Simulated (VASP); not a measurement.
Here is the system:

```
CuCl
1.0
    3.76107     0.00000     0.00000
   -1.88053     3.25718     0.00000
    0.00000     0.00000     6.24684
Cu Cl
2 2
Cartesian
  1.88054   1.08573   6.22590
  0.00000   2.17145   3.10248
  1.88054   1.08573   3.92646
  0.00000   2.17145   0.80305
```

Method: r2SCAN meta-GGA, VASP's PBE PAW potentials (set 64) (plane waves; VASP). Run with 400 eV cut-off, 8×8×4 Γ-centred mesh, tetrahedra with Blöchl corrections, potentials Cu Cl.

Problem. Give the energies of bands 8 to 21 at the high-symmetry points, in eV from the valence-band maximum.

Solution. 
| band | Γ | M | K | A | L | H |
|---|---|---|---|---|---|---|
| 8 | -5.27 | -5.32 | -5.77 | -5.28 | -5.38 | -5.29 |
| 9 | -1.69 | -1.80 | -1.84 | -1.56 | -1.54 | -1.74 |
| 10 | -1.69 | -1.73 | -1.76 | -1.56 | -1.54 | -1.74 |
| 11 | -1.50 | -1.49 | -1.76 | -1.56 | -1.47 | -1.50 |
| 12 | -1.48 | -1.45 | -1.65 | -1.56 | -1.47 | -1.50 |
| 13 | -1.48 | -1.42 | -1.33 | -0.90 | -1.46 | -1.27 |
| 14 | -0.64 | -1.38 | -1.12 | -0.90 | -1.46 | -1.27 |
| 15 | -0.64 | -1.24 | -1.12 | -0.34 | -0.94 | -1.19 |
| 16 | -0.06 | -1.17 | -0.97 | -0.34 | -0.94 | -1.19 |
| 17 | 0.00 | -0.67 | -0.91 | -0.34 | -0.89 | -0.85 |
| 18 | 0.00 | -0.55 | -0.91 | -0.34 | -0.89 | -0.85 |
| 19 | 1.00 | 3.90 | 4.51 | 2.76 | 3.67 | 4.90 |
| 20 | 3.33 | 4.39 | 5.41 | 2.76 | 3.67 | 4.90 |
| 21 | 7.20 | 4.96 | 5.41 | 6.34 | 5.83 | 5.87 |

The gap is direct, 1.00 eV, from the valence maximum at Γ to the conduction minimum at Γ.

The structure was generated: CuCl was put into the wurtzite type (P6_3mc), which need not be its known phase. It was relaxed first.
